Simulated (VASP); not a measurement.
OSZICAR of a VASP run on Rb:

OSZICAR:
```
       N       E                     dE             d eps       ncg     rms          rms(c)
DAV:   1    -0.551028081766E+02   -0.55103E+02   -0.37426E-05   564   0.378E-02    0.102E-03
DAV:   2    -0.551028059221E+02    0.22545E-05   -0.20808E-06   420   0.924E-03    0.687E-04
DAV:   3    -0.551028045980E+02    0.13241E-05   -0.12871E-06   336   0.821E-03    0.339E-04
DAV:   4    -0.551028066460E+02   -0.20480E-05   -0.35079E-06   336   0.119E-02    0.529E-04
DAV:   5    -0.551028064976E+02    0.14843E-06   -0.25226E-07   360   0.331E-03
   1 F= -.55102806E+02 E0= -.55100468E+02  d E =-.701659E-02
```

Which electronic solver shows in the log?

It is blocked Davidson (ALGO = Normal, or the opening steps of other solvers). The INCAR had ALGO = Normal.

Can the final energy be trusted as converged?

Self-consistency was reached. It stopped with EDIFF = 1E-6, NELM = 100 (r2SCAN meta-GGA, plane waves, VASP's PBE PAW potentials (set 64)). This was a static calculation at fixed atomic positions, so the energy is that of this geometry, where forces of up to 0.04 eV/Å remain.

The cell is a thin slab with vacuum, built from Rb (bcc): (211) face.
